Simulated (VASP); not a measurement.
# From one sheet to two: 1T-HfS2 monolayer, part 4 of 8

What are the lattice, gap and band positions of 1T-HfS2 monolayer, and what does a second sheet change?

VASP 6.6.1, plane waves and PAW; the level of theory is named at each step.

So far, gap on the k-mesh (eV): step 2 (relaxing the monolayer) 1.18; step 3 (a second relaxation) 1.18; step 8 (a rigid stacking) 1.11.

## Step 10: A rigid stacking

Level of this step: PBE with D3(BJ); plane waves and PAW (Hf, S) (VASP).

The input, INCAR:

```
SYSTEM = HfS2
PREC = Normal
ENCUT = 350
EDIFF = 1E-05
NELM = 120
ISMEAR = 0
SIGMA = 0.03
LREAL = .FALSE.
ALGO = Fast
GGA = PE
IVDW = 12
NBANDS = 22
LASPH = .TRUE.
LORBIT = 11
LWAVE = .FALSE.
LCHARG = .FALSE.
KPAR = 4
IDIPOL = 3
LDIPOL = .TRUE.
DIPOL = 0.5 0.5 0.5
```

The input, POSCAR:

```
HfS2
1.0
    3.6019805965      0.0000000000      0.0000000000
   -1.8009902983      3.1194067006      0.0000000000
    0.0000000000      0.0000000000     25.9192979592
Hf S
2 4
Direct
    0.0000000000      0.0000000000      0.3840699900
    0.6666666700      0.3333333300      0.6159300100
    0.3333333300      0.6666666700      0.3279409800
    0.6666666700      0.3333333300      0.4401990000
    1.0000000000      0.0000000000      0.5598010000
    0.3333333300      0.6666666700      0.6720590200
```

The input, KPOINTS:

```
Automatic mesh
0
Gamma
12 12 1
0 0 0
```

Potentials, in the order of the species: Hf and S (PBE family, release 64).

On the command line:

```sh
$ mpirun -np 4 vasp_std
```

The program printed:

```text
[... set-up lines as in an earlier step ...]
 entering main loop
       N       E                     dE             d eps       ncg     rms          rms(c)
DAV:   1     0.185597928729E+03    0.18560E+03   -0.93171E+03   836   0.810E+02
DAV:   2    -0.234061964273E+02   -0.20900E+03   -0.20080E+03  1256   0.187E+02
DAV:   3    -0.487720626750E+02   -0.25366E+02   -0.25098E+02  1050   0.743E+01
DAV:   4    -0.495288302645E+02   -0.75677E+00   -0.75386E+00  1088   0.154E+01
[...]
RMM:  18    -0.458619288053E+02   -0.23912E-04   -0.31861E-05   743   0.259E-02    0.331E-03
RMM:  19    -0.458619728397E+02   -0.44034E-04   -0.12362E-05   617   0.151E-02    0.963E-03
RMM:  20    -0.458619752138E+02   -0.23741E-05   -0.21926E-06   495   0.716E-03
   1 F= -.47520278E+02 E0= -.47520278E+02  d E =-.149825E-17
```

It took 28 s on 4 MPI ranks of AMD EPYC 7R43, shared host; peak memory 0.75 GiB.

Parts of OUTCAR (step 10):

```text
 Edisp (eV)   -1.65830

  Total      -0.15413    -0.15413    -0.30460     0.00000     0.00000    -0.00000
  in kB      -0.84794    -0.84794    -1.67573     0.00000     0.00000    -0.00000
  external pressure =       -1.12 kB  Pullay stress =        0.00 kB

 POSITION                                       TOTAL-FORCE (eV/Angst)
 -----------------------------------------------------------------------------------
      0.00000      0.00000      9.95482        -0.000000      0.000000      0.035181
      1.80099      1.03980     15.96447         0.000000      0.000000     -0.035181
     -0.00000      2.07960      8.50000        -0.000000      0.000000      0.007440
      1.80099      1.03980     11.40965         0.000000      0.000000     -0.009831
      0.00000      0.00000     14.50965        -0.000000      0.000000      0.009831
     -0.00000      2.07960     17.41930         0.000000     -0.000000     -0.007440
 -----------------------------------------------------------------------------------
    total drift:                                0.000008     -0.000004      0.000098

  FREE ENERGIE OF THE ION-ELECTRON SYSTEM (eV)
  ---------------------------------------------------
  free  energy   TOTEN  =       -47.5202778669 eV

  energy  without entropy=      -47.5202778669  energy(sigma->0) =      -47.52027787

[... 2 parts as in an earlier step ...]

[... 1 further part left out ...]
[key lines of the parts left out:]
E-fermi :  -1.7031
```

Energy at zero smearing: -47.52028 eV.

## Step 11: A rigid stacking

INCAR is that of step 10.

The input, POSCAR:

```
HfS2
1.0
    3.6019805965      0.0000000000      0.0000000000
   -1.8009902983      3.1194067006      0.0000000000
    0.0000000000      0.0000000000     25.9192979592
Hf S
2 4
Direct
    0.0000000000      0.0000000000      0.3840699900
    0.0000000000      0.0000000000      0.6159300100
    0.3333333300      0.6666666700      0.3279409800
    0.6666666700      0.3333333300      0.4401990000
    0.6666666700      0.3333333300      0.5598010000
    0.3333333300      0.6666666700      0.6720590200
```

KPOINTS is that of step 10.

On the command line:

```sh
$ mpirun -np 4 vasp_std
```

The program printed:

```text
[... set-up lines as in an earlier step ...]
 entering main loop
       N       E                     dE             d eps       ncg     rms          rms(c)
DAV:   1     0.184931285286E+03    0.18493E+03   -0.93166E+03   836   0.811E+02
DAV:   2    -0.247558207330E+02   -0.20969E+03   -0.20282E+03  1322   0.187E+02
DAV:   3    -0.487173811722E+02   -0.23962E+02   -0.23730E+02  1046   0.731E+01
DAV:   4    -0.494367291079E+02   -0.71935E+00   -0.71695E+00  1120   0.149E+01
[...]
RMM:  20    -0.457864441343E+02   -0.12929E-04   -0.74840E-06   474   0.110E-02    0.346E-03
RMM:  21    -0.457864581824E+02   -0.14048E-04   -0.25011E-06   445   0.740E-03    0.169E-03
RMM:  22    -0.457864651930E+02   -0.70106E-05   -0.17203E-07   229   0.382E-03
   1 F= -.47440850E+02 E0= -.47440850E+02  d E =-.642223E-18
```

Elapsed: 30 s, on 4 MPI ranks; peak memory 0.74 GiB.

OUTCAR, selected parts (step 11):

```text
 Edisp (eV)   -1.65438

  Total      -0.30530    -0.30530     0.52074     0.00000     0.00000    -0.00000
  in kB      -1.67958    -1.67958     2.86480     0.00000     0.00000    -0.00000
  external pressure =       -0.16 kB  Pullay stress =        0.00 kB

 POSITION                                       TOTAL-FORCE (eV/Angst)
 -----------------------------------------------------------------------------------
      0.00000      0.00000      9.95482        -0.000000      0.000000      0.022449
      0.00000      0.00000     15.96447        -0.000000      0.000000     -0.022449
     -0.00000      2.07960      8.50000        -0.000000      0.000000      0.005400
      1.80099      1.03980     11.40965         0.000000     -0.000000     -0.246650
      1.80099      1.03980     14.50965         0.000000     -0.000000      0.246650
     -0.00000      2.07960     17.41930        -0.000000      0.000000     -0.005400
 -----------------------------------------------------------------------------------
    total drift:                                0.000000     -0.000000     -0.000000

  FREE ENERGIE OF THE ION-ELECTRON SYSTEM (eV)
  ---------------------------------------------------
  free  energy   TOTEN  =       -47.4408495137 eV

  energy  without entropy=      -47.4408495137  energy(sigma->0) =      -47.44084951

[... 2 parts as in an earlier step ...]

[... 1 further part left out ...]
[key lines of the parts left out:]
E-fermi :  -1.6860
```

Energy at zero smearing: -47.44085 eV.

## Step 12: A rigid stacking

INCAR is that of step 11.

The input, POSCAR:

```
HfS2
1.0
    3.6019805965      0.0000000000      0.0000000000
   -1.8009902983      3.1194067006      0.0000000000
    0.0000000000      0.0000000000     25.9192979592
Hf S
2 4
Direct
    0.0000000000      0.0000000000      0.3840699900
    0.3333333300      0.6666666700      0.6159300100
    0.3333333300      0.6666666700      0.3279409800
    0.6666666700      0.3333333300      0.4401990000
    0.0000000000      1.0000000000      0.5598010000
    0.6666666700      0.3333333300      0.6720590200
```

KPOINTS is that of step 11.

On the command line:

```sh
$ mpirun -np 4 vasp_std
```

The program printed:

```text
[... set-up lines as in an earlier step ...]
 entering main loop
       N       E                     dE             d eps       ncg     rms          rms(c)
DAV:   1     0.185706285810E+03    0.18571E+03   -0.93190E+03   836   0.810E+02
DAV:   2    -0.240517162207E+02   -0.20976E+03   -0.20318E+03  1260   0.188E+02
DAV:   3    -0.487891094698E+02   -0.24737E+02   -0.24470E+02  1052   0.741E+01
DAV:   4    -0.495397071155E+02   -0.75060E+00   -0.74825E+00  1120   0.154E+01
[...]
RMM:  14    -0.458700499684E+02    0.13060E-03   -0.28475E-04   987   0.957E-02    0.164E-01
RMM:  15    -0.458700162987E+02    0.33670E-04   -0.97614E-05  1035   0.466E-02    0.139E-01
RMM:  16    -0.458700130537E+02    0.32450E-05   -0.48746E-05   849   0.304E-02
   1 F= -.47528832E+02 E0= -.47528832E+02  d E =-.152976E-13
```

It took 24 s on 4 MPI ranks; peak memory 0.77 GiB; 93 s of CPU time.

From OUTCAR (step 12):

```text
 Edisp (eV)   -1.65882

  Total      -0.03667    -0.03667    -0.26381     0.00000    -0.00000     0.00000
  in kB      -0.20172    -0.20172    -1.45131     0.00000    -0.00000     0.00000
  external pressure =       -0.62 kB  Pullay stress =        0.00 kB

 POSITION                                       TOTAL-FORCE (eV/Angst)
 -----------------------------------------------------------------------------------
      0.00000      0.00000      9.95482        -0.000000      0.000000      0.036913
     -0.00000      2.07960     15.96447        -0.000000      0.000000     -0.041679
     -0.00000      2.07960      8.50000         0.000000      0.000000      0.003911
      1.80099      1.03980     11.40965         0.000000      0.000000      0.016871
      0.00000      0.00000     14.50965         0.000000      0.000000     -0.017234
      1.80099      1.03980     17.41930         0.000000      0.000000      0.001218
 -----------------------------------------------------------------------------------
    total drift:                               -0.000009      0.000005      0.000635

  FREE ENERGIE OF THE ION-ELECTRON SYSTEM (eV)
  ---------------------------------------------------
  free  energy   TOTEN  =       -47.5288319080 eV

  energy  without entropy=      -47.5288319080  energy(sigma->0) =      -47.52883191

[... 2 parts as in an earlier step ...]

[... 1 further part left out ...]
[key lines of the parts left out:]
E-fermi :  -1.7720
```

Energy at zero smearing: -47.52883 eV.

## Step 13: Relaxing the bilayer

The lowest stacking relaxes at the monolayer's lattice.

Edit INCAR of step 12 so:

```diff
@@ -3,3 +3,3 @@
 ENCUT = 350
-EDIFF = 1E-05
+EDIFF = 1E-06
 NELM = 120
@@ -17,2 +17,8 @@
 KPAR = 4
+IBRION = 2
+NSW = 50
+ISIF = 2
+EDIFFG = -0.015
+POTIM = 0.4
+MAXMIX = 40
 IDIPOL = 3
```

The input, POSCAR:

```
HfS2
1.0
    3.6019805965      0.0000000000      0.0000000000
   -1.8009902983      3.1194067006      0.0000000000
    0.0000000000      0.0000000000     25.9192979592
Hf S
2 4
Direct
    0.0000000000      0.0000000000      0.3840699900
    0.0000000000      0.0000000000      0.6159300100
    0.3333333300      0.6666666700      0.3279409800
    0.6666666700      0.3333333300      0.4401990000
    0.3333333300      0.6666666700      0.5598010000
    0.6666666700      0.3333333300      0.6720590200
```

KPOINTS is that of step 12.

On the command line:

```sh
$ mpirun -np 4 vasp_std
```

The program printed:

```text
[... set-up lines as in an earlier step ...]
 entering main loop
       N       E                     dE             d eps       ncg     rms          rms(c)
[... 5 cycles as in an earlier step ...]
RMM:   6    -0.460861220868E+02    0.34851E+01   -0.76044E+00   836   0.108E+01    0.126E+01
RMM:   7    -0.460987182835E+02   -0.12596E-01   -0.79032E+00   836   0.106E+01    0.425E+00
RMM:   8    -0.458736378534E+02    0.22508E+00   -0.12478E+00   836   0.553E+00    0.241E+00
RMM:   9    -0.458789126550E+02   -0.52748E-02   -0.12719E-01   854   0.204E+00    0.125E+00
RMM:  10    -0.458800307417E+02   -0.11181E-02   -0.43708E-02   972   0.882E-01    0.360E-01
RMM:  11    -0.458801262922E+02   -0.95551E-04   -0.53516E-03  1017   0.356E-01    0.354E-01
RMM:  12    -0.458790983997E+02    0.10279E-02   -0.13166E-03   844   0.165E-01    0.223E-01
RMM:  13    -0.458789798074E+02    0.11859E-03   -0.55814E-03   841   0.279E-01    0.155E-01
RMM:  14    -0.458788677696E+02    0.11204E-03   -0.53871E-04   840   0.129E-01    0.100E-01
RMM:  15    -0.458788985989E+02   -0.30829E-04   -0.27291E-04   849   0.736E-02    0.304E-02
RMM:  16    -0.458791998822E+02   -0.30128E-03   -0.76889E-04   867   0.105E-01    0.126E-01
RMM:  17    -0.458791612285E+02    0.38654E-04   -0.68181E-05   850   0.441E-02    0.899E-02
RMM:  18    -0.458791530646E+02    0.81638E-05   -0.33952E-04   876   0.677E-02    0.173E-02
RMM:  19    -0.458791701158E+02   -0.17051E-04   -0.42577E-05   971   0.287E-02    0.227E-02
RMM:  20    -0.458791891456E+02   -0.19030E-04   -0.99706E-06   810   0.137E-02    0.842E-03
RMM:  21    -0.458792053252E+02   -0.16180E-04   -0.10978E-05   805   0.119E-02    0.142E-02
RMM:  22    -0.458792117855E+02   -0.64603E-05   -0.21123E-05   917   0.166E-02    0.117E-02
RMM:  23    -0.458792180203E+02   -0.62348E-05   -0.13067E-06   537   0.611E-03    0.112E-02
RMM:  24    -0.458792247477E+02   -0.67273E-05   -0.17359E-06   566   0.514E-03    0.372E-03
RMM:  25    -0.458792279386E+02   -0.31910E-05   -0.19811E-06   576   0.519E-03    0.219E-03
RMM:  26    -0.458792306810E+02   -0.27424E-05   -0.54335E-07   517   0.323E-03    0.354E-03
RMM:  27    -0.458792316461E+02   -0.96513E-06   -0.13745E-07   408   0.186E-03
   1 F= -.47538516E+02 E0= -.47538516E+02  d E =-.475385E+02
 curvature:   0.00 expect dE= 0.000E+00 dE for cont linesearch  0.000E+00
 trial: gam= 0.00000 g(F)=  0.250E-03 g(S)=  0.000E+00 ort = 0.000E+00 (trialstep = 0.100E+01)
 search vector abs. value=  0.250E-03
 bond charge predicted
       N       E                     dE             d eps       ncg     rms          rms(c)
DAV:   1    -0.458791085761E+02    0.12210E-03   -0.92109E-03  1010   0.469E-01    0.474E-02
RMM:   2    -0.458790857806E+02    0.22796E-04   -0.30506E-04   848   0.977E-02    0.234E-02
RMM:   3    -0.458791221350E+02   -0.36354E-04   -0.79123E-05   880   0.468E-02    0.119E-02
RMM:   4    -0.458791399585E+02   -0.17824E-04   -0.80672E-05   847   0.374E-02    0.499E-02
RMM:   5    -0.458791275083E+02    0.12450E-04   -0.17806E-05   836   0.215E-02    0.224E-02
RMM:   6    -0.458791241323E+02    0.33760E-05   -0.21888E-05   840   0.174E-02    0.390E-03
RMM:   7    -0.458791215814E+02    0.25509E-05   -0.25993E-06   575   0.877E-03    0.962E-03
RMM:   8    -0.458791250099E+02   -0.34285E-05   -0.79875E-06   788   0.103E-02    0.437E-03
RMM:   9    -0.458791260186E+02   -0.10087E-05   -0.10407E-06   514   0.481E-03    0.502E-03
RMM:  10    -0.458791261293E+02   -0.11066E-06   -0.31773E-07   499   0.280E-03
   2 F= -.47538736E+02 E0= -.47538736E+02  d E =-.220189E-03
[... from here on, the cycles between the ionic steps are left out ...]
   3 F= -.47539057E+02 E0= -.47539057E+02  d E =-.541066E-03
   4 F= -.47539184E+02 E0= -.47539184E+02  d E =-.126621E-03
   5 F= -.47539541E+02 E0= -.47539541E+02  d E =-.483599E-03
   6 F= -.47540155E+02 E0= -.47540155E+02  d E =-.109754E-02
   7 F= -.47540984E+02 E0= -.47540984E+02  d E =-.192655E-02
   8 F= -.47541016E+02 E0= -.47541016E+02  d E =-.195889E-02
   9 F= -.47541253E+02 E0= -.47541253E+02  d E =-.219575E-02
  10 F= -.47541459E+02 E0= -.47541459E+02  d E =-.206031E-03
  11 F= -.47542014E+02 E0= -.47542014E+02  d E =-.761284E-03
  12 F= -.47543056E+02 E0= -.47543056E+02  d E =-.180290E-02
  13 F= -.47544864E+02 E0= -.47544864E+02  d E =-.361111E-02
  14 F= -.47547435E+02 E0= -.47547435E+02  d E =-.618199E-02
  15 F= -.47545989E+02 E0= -.47545989E+02  d E =-.473623E-02
  16 F= -.47547872E+02 E0= -.47547872E+02  d E =-.661897E-02
  17 F= -.47549019E+02 E0= -.47549019E+02  d E =-.114716E-02
  18 F= -.47549165E+02 E0= -.47549165E+02  d E =-.129307E-02
  19 F= -.47549169E+02 E0= -.47549169E+02  d E =-.129728E-02
 curvature:  -1.07 expect dE=-0.745E-04 dE for cont linesearch -0.873E-07
 trial: gam= 0.06344 g(F)=  0.698E-04 g(S)=  0.000E+00 ort =-0.112E-04 (trialstep = 0.138E+01)
 search vector abs. value=  0.745E-04
 bond charge predicted
       N       E                     dE             d eps       ncg     rms          rms(c)
DAV:   1    -0.458471298550E+02   -0.55214E-04   -0.53219E-03   836   0.368E-01    0.459E-02
RMM:   2    -0.458471216101E+02    0.82449E-05   -0.21174E-04   838   0.822E-02    0.744E-02
RMM:   3    -0.458471235238E+02   -0.19137E-05   -0.78400E-05   845   0.420E-02    0.994E-03
RMM:   4    -0.458471233038E+02    0.22007E-06   -0.35790E-05   991   0.238E-02    0.145E-02
RMM:   5    -0.458471317385E+02   -0.84347E-05   -0.61811E-06   733   0.119E-02    0.653E-03
RMM:   6    -0.458471326821E+02   -0.94359E-06   -0.13966E-06   541   0.647E-03
  20 F= -.47549197E+02 E0= -.47549197E+02  d E =-.283724E-04
 trial-energy change:   -0.000028  1 .order   -0.000029   -0.000096    0.000037
 step:   0.9957(harm=  0.9957)  dis= 0.00095  next Energy=   -47.549203 (dE=-0.344E-04)
 reached required accuracy - stopping structural energy minimisation
```

Wall time 4.4 min (4 MPI ranks); peak memory 0.84 GiB.

OUTCAR, selected parts (step 13):

```text
   NELECT =      32.0000    total number of electrons

 Edisp (eV)   -1.70209

 E-fermi :  -1.7357

 k-point     1 :       0.0000    0.0000    0.0000
  band No.  band energies     occupation
    ...
     12      -2.2806      2.00000
     13      -1.9630      2.00000
     14      -1.9630      2.00000
     15      -1.8767      2.00000
     16      -1.8767      2.00000
     17       0.1301      0.00000
     18       0.1301      0.00000
     19       0.1571      0.00000
     20       0.1571      0.00000
     21       0.7890      0.00000
    ...

 Edisp (eV)   -1.70206

  Total      -0.18365    -0.18365    -0.04528     0.00000    -0.00000     0.00000
  in kB      -1.01036    -1.01036    -0.24912     0.00000    -0.00000     0.00000
  external pressure =       -0.76 kB  Pullay stress =        0.00 kB

 POSITION                                       TOTAL-FORCE (eV/Angst)
 -----------------------------------------------------------------------------------
      0.00000      0.00000     10.07052         0.000000     -0.000000      0.009877
      0.00000      0.00000     15.84878         0.000000      0.000000     -0.009877
     -0.00000      2.07960      8.61651        -0.000000     -0.000000     -0.005759
      1.80099      1.03980     11.52271         0.000000      0.000000     -0.003408
     -0.00000      2.07960     14.39659        -0.000000      0.000000      0.003408
      1.80099      1.03980     17.30279        -0.000000      0.000000      0.005759
 -----------------------------------------------------------------------------------
    total drift:                                0.000000     -0.000000     -0.000000

  FREE ENERGIE OF THE ION-ELECTRON SYSTEM (eV)
  ---------------------------------------------------
  free  energy   TOTEN  =       -47.5491974681 eV

  energy  without entropy=      -47.5491974681  energy(sigma->0) =      -47.54919747

 vacuum level on the upper side and lower side of the slab         4.329         4.329

[... 10 parts as in an earlier step ...]

[... 9 further parts left out ...]
```

CONTCAR:

```
HfS2
   1.00000000000000
     3.6019805964999998    0.0000000000000000    0.0000000000000000
    -1.8009902982999999    3.1194067005999999    0.0000000000000000
     0.0000000000000000    0.0000000000000000   25.9192979592000015
  Hf              S
     2     4
Direct
     0.0000000000000000    0.0000000000000000    0.3885334983307793
     0.0000000000000000    0.0000000000000000    0.6114665016692209
     0.3333333300000021    0.6666666699999979    0.3324360357047729
     0.6666666699999979    0.3333333300000021    0.4445608559357750
     0.3333333300000021    0.6666666699999979    0.5554391440642250
     0.6666666699999979    0.3333333300000021    0.6675639642952272
```

Step by step:

| step | energy less that of the first step (eV) | largest force (eV/Å) |
| --- | --- | --- |
| 1 | 0.0000 | 0.0450 |
| 2 | -0.0002 | 0.0360 |
| 3 | -0.0005 | 0.0714 |
| 4 | -0.0007 | 0.0715 |
| 5 | -0.0010 | 0.0701 |
| 6 | -0.0016 | 0.0689 |
| 7 | -0.0025 | 0.0688 |
| 8 | -0.0025 | 0.1572 |
| 9 | -0.0027 | 0.1110 |
| 10 | -0.0029 | 0.1116 |
| 11 | -0.0035 | 0.1099 |
| 12 | -0.0045 | 0.1092 |
| 13 | -0.0063 | 0.1048 |
| 14 | -0.0089 | 0.0930 |
| 15 | -0.0075 | 0.1124 |
| 16 | -0.0094 | 0.1062 |
| 17 | -0.0105 | 0.0349 |
| 18 | -0.0106 | 0.0217 |
| 19 | -0.0107 | 0.0243 |
| 20 | -0.0107 | 0.0099 |

The atoms that moved most (Å):

| atom | dx | dy | dz | length |
| --- | --- | --- | --- | --- |
| S3 | 0.000 | 0.000 | 0.117 | 0.117 |
| S6 | 0.000 | 0.000 | -0.117 | 0.117 |
| Hf2 | 0.000 | 0.000 | -0.116 | 0.116 |
| Hf1 | 0.000 | 0.000 | 0.116 | 0.116 |
| S4 | 0.000 | 0.000 | 0.113 | 0.113 |
| S5 | 0.000 | 0.000 | -0.113 | 0.113 |

Final coordinates:

```xyz
6
Lattice="3.6020 0.0000 0.0000 -1.8010 3.1194 0.0000 0.0000 0.0000 25.9193" Properties=species:S:1:pos:R:3
Hf    0.0000    0.0000   10.0705
Hf    0.0000    0.0000   15.8488
S     0.0000    2.0796    8.6165
S     1.8010    1.0398   11.5227
S     0.0000    2.0796   14.3966
S     1.8010    1.0398   17.3028
```

Numbers from this step:

```
electronic cycles              : 200
free energy (TOTEN)            : -47.55 eV
Fermi energy                   : -1.736 eV
dipole moment                  : 0, 0, 0 e·Å
gap on the k-mesh              : 1.114 eV
least direct gap on the k-mesh : 2.002 eV
```

The run ended after 20 ionic steps, 0.011 eV below its first step, once the forces on the free atoms met EDIFFG = -0.015.

[end of part 4 of 8]

[Lines on the potential files, build, host, timing and source positions are cut from VASP's logs without a mark.]

[Logs are printed without paths, hosts, clocks, repeated set-up lines and the standing remarks that a program may print on its own settings, such as how far it seeks lower states.]

[Hosts, paths, dates, database ids (printed as entryN), source tags and the programs' standing remarks are cut or masked in the printed files.]

[Runs that stopped without an error message from VASP are left out.]

[In band tables of VASP the shares of atoms and orbitals are scaled to a sum of 1 inside the atoms' spheres.]
